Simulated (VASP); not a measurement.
# SiS2 in VASP: single point with HSE06

Aim: the single point of SiS2 with HSE06.

Everything below comes from runs of VASP 6.6.1. Logs are shortened: lines on timing, memory, paths and dates and some standing lists are left out, and cuts for length are marked.

## Step 1: The cell of the first run

The cell holds a slab with vacuum, 3 atoms: a = 3.301 Å, b = 3.301 Å, c = 28.500 Å, α = 90.00°, β = 90.00°, γ = 120.00°.

## Step 2: Single point, HSE06

File POSCAR:

```
SiS2
1.0
    3.3007335423      0.0000000000      0.0000000000
   -1.6503667711      2.8585190987      0.0000000000
    0.0000000000      0.0000000000     28.5000000000
Si S
1 2
Direct
    0.0000000000      0.0000000000      0.5000000000
    0.3333333333      0.6666666667      0.5464422457
    0.6666666667      0.3333333333      0.4535577543
```

File INCAR.step1:

```
SYSTEM = SiS2
ALGO     = Normal         ! electronic algorithm
DIPOL    = 0.5 0.5 0.500
EDIFF    = 1E-5           ! SCF threshold, eV
ENCUT    = 520            ! plane-wave cutoff, eV
GGA      = PE             ! functional
IDIPOL   = 3            
ISIF     = 2              ! what is computed and relaxed
ISMEAR   = 0              ! smearing method
LASPH    = .TRUE.         ! aspherical terms in the spheres
LCHARG   = .FALSE.        ! write CHGCAR
LDIPOL   = .TRUE.       
LREAL    = .FALSE.        ! projectors in reciprocal space
LUSENCCL = .FALSE.      
LWAVE    = .TRUE.         ! write WAVECAR
NBANDS   = 15             ! bands
NELM     = 100            ! most SCF steps
PREC     = Accurate       ! precision mode
SIGMA    = 0.01           ! smearing width, eV
```

File INCAR.step2:

```
SYSTEM = SiS2
ALGO     = Normal         ! electronic algorithm
DIPOL    = 0.5 0.5 0.500
EDIFF    = 1E-7           ! SCF threshold, eV
ENCUT    = 520            ! plane-wave cutoff, eV
GGA      = PE             ! functional
HFSCREEN = 0.2079         ! screening, 1/A
IDIPOL   = 3            
ISIF     = 2              ! what is computed and relaxed
ISMEAR   = 0              ! smearing method
ISTART   = 1            
LASPH    = .TRUE.         ! aspherical terms in the spheres
LCHARG   = .FALSE.        ! write CHGCAR
LDIPOL   = .TRUE.       
LHFCALC  = .TRUE.         ! exact exchange
LREAL    = .FALSE.        ! projectors in reciprocal space
LUSENCCL = .FALSE.      
LWAVE    = .FALSE.        ! write WAVECAR
NBANDS   = 15             ! bands
NELM     = 100            ! most SCF steps
PREC     = Accurate       ! precision mode
PRECFOCK = Normal       
SIGMA    = 0.01           ! smearing width, eV
```

File KPOINTS:

```
k-points
0
G
  6 6 1
  0 0 0
```

Potentials or basis: VASP PAW PBE potentials, release 64 (Si, S).

Run with:

```
cat potpaw_PBE.64/Si/POTCAR potpaw_PBE.64/S/POTCAR > POTCAR
cp INCAR.step1 INCAR
mpirun -np 1 vasp_std > vasp.out
cp INCAR.step2 INCAR
mpirun -np 1 vasp_std > vasp.out
```

OUTCAR:

```text
SYSTEM = SiS2
   EDIFF = 1E-7
   ENCUT = 520
   GGA = PE
   HFSCREEN = 0.2079
   ISIF = 2
   ISMEAR = 0
   ISTART = 1
   LASPH = .TRUE.
   LHFCALC = .TRUE.
   LREAL = .FALSE.
   NELM = 100
   PREC = Accurate
   PRECFOCK = Normal

 ion  position               nearest neighbor table
   1  0.000  0.000  0.500-   2 2.32   3 2.32   2 2.32   3 2.32   3 2.32   2 2.32
   2  0.333  0.667  0.546-   1 2.32   1 2.32   1 2.32
   3  0.667  0.333  0.454-   1 2.32   1 2.32   1 2.32

  LATTYP: Found a hexagonal cell.
 ALAT       =     3.3007335423
 C/A-ratio  =     8.6344443242

  Lattice vectors:

 A1 = (   3.3007335423,   0.0000000000,   0.0000000000)
 A2 = (  -1.6503667711,   2.8585190987,   0.0000000000)
 A3 = (   0.0000000000,   0.0000000000,  28.5000000000)

Analysis of symmetry for initial positions (statically):
=====================================================================
 Subroutine PRICEL returns:
 Original cell was already a primitive cell.

 Routine SETGRP: Setting up the symmetry group for a
 hexagonal supercell.

 Subroutine GETGRP returns: Found 12 space group operations
 (whereof 12 operations were pure point group operations)
 out of a pool of 24 trial point group operations.

The static configuration has the point symmetry D_3d.

Analysis of symmetry for dynamics (positions and initial velocities):
=====================================================================
 Subroutine PRICEL returns:
 Original cell was already a primitive cell.

 Routine SETGRP: Setting up the symmetry group for a
 hexagonal supercell.

 Subroutine GETGRP returns: Found 12 space group operations
 (whereof 12 operations were pure point group operations)
 out of a pool of 24 trial point group operations.

The dynamic configuration has the point symmetry D_3d.

 Subroutine INISYM returns: Found 12 space group operations
 (whereof 12 operations are pure point group operations),
 and found     1 'primitive' translations

----------------------------------------------------------------------------------------

                                     Primitive cell

  volume of cell :     268.9035

  direct lattice vectors                    reciprocal lattice vectors
     3.300733542  0.000000000  0.000000000     0.302962959  0.174915746 -0.000000000
    -1.650366771  2.858519099  0.000000000     0.000000000  0.349831492  0.000000000
[... 94 lines left out ...]
   GGA     = PE    functional components
   LHFCALC =     T    Hartree Fock is set to
   PRECFOCK=normal    Normal, Fast or Accurate (Low or Medium for compatibility)
   ENCUT4O =  -1.0   cutoff for four orbital integrals eV
   NKREDX  =     1    reduce k-point grid by
   NKREDY  =     1    reduce k-point grid by
   NKREDZ  =     1    reduce k-point grid by
   AEXX    =    0.2500 exact exchange contribution
   HFSCREEN=    0.2079 screening length (either q_TF or 0.3 A-1)
   HFSCREENC=   0.2079 screening length for correlation (either q_TF or 0.3 A-1)
   ENCUTFOCK=  -1.0 apply spherical cutoff to Coloumb kernel
   IVDW    =     0    specifies the selected vdW correction
   LEPSILON=     F    determine dielectric tensor
   LRPA    =     F    only Hartree local field effects (RPA)
 non-spin polarized calculation
 Gauss-broadening in eV      SIGMA  =   0.01
  energy-cutoff  :      520.00
  volume of cell :      268.90
 maximum number of plane-waves:      7290
 NGX is ok and might be reduce to    28
  NGX = 20; NGY = 20; NGZ =168

 number of electron      16.0000002 magnetization

 dipolmoment           0.000000      0.000000     -0.000000 electrons x Angstroem

 Free energy of the ion-electron system (eV)
  ---------------------------------------------------
  ext. energy  EPLUGINS =         0.00000000
  ---------------------------------------------------
  free energy    TOTEN  =       -18.51122990 eV

  energy without entropy =      -18.51122990  energy(sigma->0) =      -18.51122990

 E-fermi :  -4.6698     XC(G=0):  -1.9355

 val. band max:       -4.7290645408   @ k =   0.1667   0.0000   0.0000
 cond. band min:      -2.4768083961   @ k =   0.5000   0.0000   0.0000
 fundamental gap:      2.2522561447
 Fermi energy:        -4.6697765263

 k-point     1 :       0.0000    0.0000    0.0000
  band No.  band energies     occupation
      1     -21.4360      2.00000
      2     -18.6416      2.00000
      3     -10.7023      2.00000
      4      -6.0152      2.00000
      5      -5.1713      2.00000
      6      -5.1713      2.00000
      7      -5.1585      2.00000
      8      -5.1585      2.00000
      9       0.1974      0.00000
     10       0.8784      0.00000
     11       1.6182      0.00000
     12       1.6182      0.00000
     13       1.9548      0.00000
     14       2.1257      0.00000
[... 95 lines left out ...]
      2     -17.7169      2.00000
      3     -13.5382      2.00000
      4      -9.9654      2.00000
      5      -9.9654      2.00000
      6      -9.4482      2.00000
      7      -5.8915      2.00000
      8      -5.8915      2.00000
      9      -0.5836      0.00000
     10       2.9740      0.00000
     11       2.9740      0.00000
     12       4.4266      0.00000
     13       5.5695      0.00000
     14       5.9803      0.00000
     15       5.9803      0.00000

------------------------ aborting loop because EDIFF is reached ----------------------------------------

 vacuum level on the upper side and lower side of the slab       (xc-potential included)         0.001         0.001

  FORCE on cell =-STRESS in cart. coord.  units (eV):
  Direction    XX          YY          ZZ          XY          YZ          ZX
  --------------------------------------------------------------------------------------
  -------------------------------------------------------------------------------------
  Total       -1.1638645     -1.1638645     -1.3435215     -0.0000000     -0.0000000     -0.0000000
  in kB       -6.9345226     -6.9345226     -8.0049530     -0.0000000     -0.0000000     -0.0000000
  external PRESSURE =      -7.2913327 kB  Pullay stress =       0.0000000 kB

 VOLUME and BASIS-vectors are now :
 -----------------------------------------------------------------------------
  energy-cutoff  :      520.00
  volume of cell :      268.90
      direct lattice vectors                 reciprocal lattice vectors
     3.300733542  0.000000000  0.000000000     0.302962959  0.174915746 -0.000000000
    -1.650366771  2.858519099  0.000000000     0.000000000  0.349831492  0.000000000
     0.000000000  0.000000000 28.500000000     0.000000000 -0.000000000  0.035087719

 POSITION                                       TOTAL-FORCE (eV/Angst)
 -----------------------------------------------------------------------------------
      0.00000      0.00000     14.25000         0.000000      0.000000     -0.000000
     -0.00000      1.90568     15.57360        -0.000000      0.000000     -0.499696
      1.65037      0.95284     12.92640         0.000000     -0.000000      0.499696
 -----------------------------------------------------------------------------------
    total drift:                               -0.000000     -0.000000      0.000016

  FREE ENERGIE OF THE ION-ELECTRON SYSTEM (eV)
  ---------------------------------------------------
  free  energy   TOTEN  =       -18.5112298990 eV

  energy  without entropy=      -18.5112298990  energy(sigma->0) =      -18.51122990

 vacuum level on the upper side and lower side of the slab         2.331         2.331
```

OSZICAR.step1:

```text
N       E                     dE             d eps       ncg     rms          rms(c)
DAV:   1     0.124364204169E+03    0.12436E+03   -0.48417E+03   210   0.740E+02
DAV:   2     0.113338750688E+01   -0.12323E+03   -0.10965E+03   358   0.139E+02
DAV:   3    -0.151283780944E+02   -0.16262E+02   -0.16012E+02   295   0.617E+01
DAV:   4    -0.155800076416E+02   -0.45163E+00   -0.45014E+00   280   0.123E+01
DAV:   5    -0.155932046129E+02   -0.13197E-01   -0.13194E-01   290   0.218E+00    0.115E+01
DAV:   6    -0.153506323560E+02    0.24257E+00   -0.32299E-01   252   0.296E+00    0.692E+00
DAV:   7    -0.153161855037E+02    0.34447E-01   -0.28966E-01   287   0.288E+00    0.107E+00
DAV:   8    -0.153090974826E+02    0.70880E-02   -0.34342E-02   273   0.113E+00    0.510E-01
DAV:   9    -0.153088676705E+02    0.22981E-03   -0.23972E-03   317   0.308E-01    0.241E-01
DAV:  10    -0.153088843603E+02   -0.16690E-04   -0.28776E-04   267   0.107E-01    0.145E-01
DAV:  11    -0.153088439267E+02    0.40434E-04   -0.10117E-04   280   0.617E-02    0.709E-02
DAV:  12    -0.153088936311E+02   -0.49704E-04   -0.60371E-06   211   0.157E-02    0.259E-02
DAV:  13    -0.153090344852E+02   -0.14085E-03   -0.52183E-05   259   0.303E-02    0.863E-03
DAV:  14    -0.153090918972E+02   -0.57412E-04   -0.35246E-06   225   0.114E-02    0.785E-03
DAV:  15    -0.153091380535E+02   -0.46156E-04   -0.42922E-06   226   0.801E-03    0.673E-03
DAV:  16    -0.153091579149E+02   -0.19861E-04   -0.83026E-07   217   0.392E-03    0.279E-03
DAV:  17    -0.153091791962E+02   -0.21281E-04   -0.64507E-07   210   0.281E-03    0.305E-03
DAV:  18    -0.153091831773E+02   -0.39811E-05   -0.11790E-07   224   0.132E-03
   1 F= -.15309183E+02 E0= -.15309183E+02  d E =-.283587E-16
```

It took 9.9 min on 1 × NVIDIA H100 80GB with 1 thread of AMD EPYC 7R13 (Zen 3), shared host; peak memory 1.4 GiB.

Results:

```
Free energy            : -18.5112 eV
Largest force          : 0.500 eV/Å
Band gap on the k mesh : 2.25 eV (least direct gap 2.88 eV)
```

Forces on the atoms (eV/Å):
```
Si   0.000  0.000  0.000
S    0.000  0.000 -0.500
S    0.000  0.000  0.500
```

Caveat: the PAW data sets were made with another functional, which shifts forces and pressure a little.
